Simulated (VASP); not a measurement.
Computed with PBEsol GGA, VASP's PBE PAW potentials (set 64) (plane waves; VASP 6.6.1).

Input for VASP

INCAR:
```
ALGO = Normal
EDIFF = 1E-6
ENCUT = 300
GGA = PS
ISIF = 2
ISMEAR = -1
LASPH = .TRUE.
LCHARG = .FALSE.
LMAXMIX = 6
LREAL = .FALSE.
LWAVE = .FALSE.
NELM = 100
PREC = Accurate
SIGMA = 0.136
SYSTEM = LuIr2
```

**KPOINTS**
```
K-points
0
Gamma
  6 6 6
```

POSCAR:
```
LuIr2
1
    0.0000000000     3.6151570000     3.6151570000
    3.6151570000     0.0000000000     3.6151570000
    3.6151570000     3.6151570000     0.0000000000
Lu Ir
2 4
Direct
  0.7500000000   0.7500000000   0.7500000000
  0.5000000000   0.5000000000   0.5000000000
  0.1250000000   0.6250000000   0.1250000000
  0.1250000000   0.1250000000   0.1250000000
  0.6250000000   0.1250000000   0.1250000000
  0.1250000000   0.1250000000   0.6250000000
```

POTCAR, in this order: Lu_3 Ir (PBE.64 set). Program: vasp_std.

Output

### OUTCAR
```
 ion  position               nearest neighbor table
   1  0.750  0.750  0.750-   3 3.00   5 3.00   6 3.00   3 3.00   4 3.00   5 3.00   4 3.00   5 3.00
                             6 3.00   3 3.00   4 3.00   6 3.00   2 3.13   2 3.13   2 3.13   2 3.13
   2  0.500  0.500  0.500-   3 3.00   4 3.00   6 3.00   4 3.00   5 3.00   6 3.00   3 3.00   4 3.00
                             5 3.00   3 3.00   5 3.00   6 3.00   1 3.13   1 3.13   1 3.13   1 3.13
   3  0.125  0.625  0.125-   4 2.56   6 2.56   4 2.56   5 2.56   6 2.56   5 2.56   1 3.00   1 3.00
                             2 3.00   1 3.00   2 3.00   2 3.00
   4  0.125  0.125  0.125-   3 2.56   5 2.56   6 2.56   6 2.56   3 2.56   5 2.56   2 3.00   1 3.00
                             2 3.00   1 3.00   2 3.00   1 3.00
   5  0.625  0.125  0.125-   4 2.56   6 2.56   3 2.56   3 2.56   4 2.56   6 2.56   1 3.00   2 3.00
                             1 3.00   2 3.00   1 3.00   2 3.00
   6  0.125  0.125  0.625-   4 2.56   3 2.56   4 2.56   5 2.56   3 2.56   5 2.56   1 3.00   2 3.00
                             2 3.00   1 3.00   2 3.00   1 3.00
  LATTYP: Found a face centered cubic cell.
 ALAT       =     7.2303140000
 Subroutine PRICEL returns:
 Original cell was already a primitive cell.
 Subroutine GETGRP returns: Found 48 space group operations
The static configuration has the point symmetry T_d .
 The point group associated with its full space group is O_h .
The dynamic configuration has the point symmetry T_d .
 Subroutine INISYM returns: Found 48 space group operations
 Subroutine IBZKPT returns following result:
 Found     16 irreducible k-points:

...
```

**OSZICAR**
```
       N       E                     dE             d eps       ncg     rms          rms(c)
DAV:   1     0.297453127048E+03    0.29745E+03   -0.17900E+04  2040   0.146E+03
DAV:   2    -0.306045085620E+02   -0.32806E+03   -0.31966E+03  1776   0.670E+02
DAV:   3    -0.556003696877E+02   -0.24996E+02   -0.24401E+02  2016   0.125E+02
DAV:   4    -0.568748274816E+02   -0.12745E+01   -0.12151E+01  1888   0.215E+01
DAV:   5    -0.570480185260E+02   -0.17319E+00   -0.16089E+00  1760   0.444E+00    0.622E+01
DAV:   6    -0.547489810825E+02    0.22990E+01   -0.30569E+01  1936   0.434E+01    0.203E+01
DAV:   7    -0.538617557114E+02    0.88723E+00   -0.82900E+00  1992   0.254E+01    0.176E+01
DAV:   8    -0.536078318633E+02    0.25392E+00   -0.81111E-01  1792   0.685E+00    0.360E+00
DAV:   9    -0.536064953533E+02    0.13365E-02   -0.16005E-01  1976   0.301E+00    0.137E+00
DAV:  10    -0.536018921304E+02    0.46032E-02   -0.36073E-02  1840   0.144E+00    0.191E-01
DAV:  11    -0.536018708242E+02    0.21306E-04   -0.22537E-03  1920   0.469E-01    0.117E-01
DAV:  12    -0.536018087755E+02    0.62049E-04   -0.26834E-04  1904   0.179E-01    0.284E-02
DAV:  13    -0.536018086571E+02    0.11840E-06   -0.14276E-05  1608   0.234E-02    0.522E-03
DAV:  14    -0.536018087412E+02   -0.84035E-07   -0.41521E-07   864   0.985E-03
   1 F= -.53601809E+02 E0= -.53480740E+02  d E =-.242137E+00
```

OUTCAR:
```
------------------------ aborting loop because EDIFF is reached ----------------------------------------
  FORCE on cell =-STRESS in cart. coord.  units (eV):
  Direction    XX          YY          ZZ          XY          YZ          ZX
  --------------------------------------------------------------------------------------
  Total       12.8293783     12.8293783     12.8293783      0.0000000      0.0000000     -0.0000000
  in kB      217.5227627    217.5227627    217.5227627      0.0000000      0.0000000     -0.0000000
  external PRESSURE =     217.5227627 kB  Pullay stress =       0.0000000 kB
  volume of cell :       94.50
      direct lattice vectors                 reciprocal lattice vectors
     0.000000000  3.615157000  3.615157000    -0.138306580  0.138306580  0.138306580
     3.615157000  0.000000000  3.615157000     0.138306580 -0.138306580  0.138306580
     3.615157000  3.615157000  0.000000000     0.138306580  0.138306580 -0.138306580
 POSITION                                       TOTAL-FORCE (eV/Angst)
 -----------------------------------------------------------------------------------
      5.42274      5.42274      5.42274        -0.000000     -0.000000     -0.000000
      3.61516      3.61516      3.61516         0.000000     -0.000000      0.000000
      2.71137      0.90379      2.71137         0.000000      0.000000      0.000000
      0.90379      0.90379      0.90379         0.000000      0.000000      0.000000
      0.90379      2.71137      2.71137         0.000000      0.000000     -0.000000
      2.71137      2.71137      0.90379         0.000000      0.000000     -0.000000
 -----------------------------------------------------------------------------------
    total drift:                                0.000000      0.000000      0.000000
  FREE ENERGIE OF THE ION-ELECTRON SYSTEM (eV)
  ---------------------------------------------------
  free  energy   TOTEN  =       -53.6018087412 eV

  energy  without entropy=      -53.3596715807  energy(sigma->0) =      -53.48074016
```
(Selected blocks of OUTCAR.)

At this cut-off the stress carries a Pulay error, which pulls relaxed volumes low.

The structure comes from a computed database's LuIr2 entry (Fd-3m); how it stands against other phases isn't given here. The cell was not relaxed at this level, and its volume differs by -5.9 % from the start's.
